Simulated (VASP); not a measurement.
OSZICAR of a VASP run on MgSe (rock salt):

OSZICAR:
```
       N       E                     dE             d eps       ncg     rms          rms(c)
DAV:   1     0.250732894259E+02    0.25073E+02   -0.36490E+03   584   0.801E+02
DAV:   2    -0.568378578950E+01   -0.30757E+02   -0.28914E+02   712   0.109E+02
DAV:   3    -0.644357153647E+01   -0.75979E+00   -0.75979E+00   688   0.226E+01
DAV:   4    -0.644587377533E+01   -0.23022E-02   -0.23022E-02   880   0.132E+00
DAV:   5    -0.644587432557E+01   -0.55024E-06   -0.55024E-06   688   0.204E-02    0.394E+00
DAV:   6    -0.624859085769E+01    0.19728E+00   -0.31477E-01   600   0.302E+00    0.268E+00
DAV:   7    -0.620610791955E+01    0.42483E-01   -0.20195E-01   704   0.253E+00    0.111E+00
DAV:   8    -0.620605633174E+01    0.51588E-04   -0.53038E-03   640   0.563E-01    0.182E-01
DAV:   9    -0.620604802000E+01    0.83117E-05   -0.62703E-05   872   0.723E-02    0.956E-02
DAV:  10    -0.620605664040E+01   -0.86204E-05   -0.34833E-05   712   0.430E-02    0.394E-02
DAV:  11    -0.620605429612E+01    0.23443E-05   -0.12611E-05   648   0.190E-02    0.651E-03
DAV:  12    -0.620605445833E+01   -0.16221E-06   -0.36605E-07   424   0.455E-03
   1 F= 0.20179822E+01 E0= 0.20179822E+01  d E =0.201798E+01
```

**Question.** Which electronic solver shows in the log?

**Answer.** It is blocked Davidson (ALGO = Normal, or the opening steps of other solvers). The INCAR had ALGO = Normal.

**Question.** Can the final energy be trusted as converged?

**Answer.** The calculation finished and met its thresholds. It stopped with EDIFF = 1E-6, NELM = 100, NSW = 40 and EDIFFG = -0.02 after 1 ionic step (PBE GGA, plane waves, VASP's PBE PAW potentials (set 64)).

The compound is MgSe in the rock salt structure. This run is itself a relaxation under an external pressure of 45 GPa, so F in the last line is the enthalpy: the energy of -6.206 eV from the last electronic step plus the pressure–volume term.
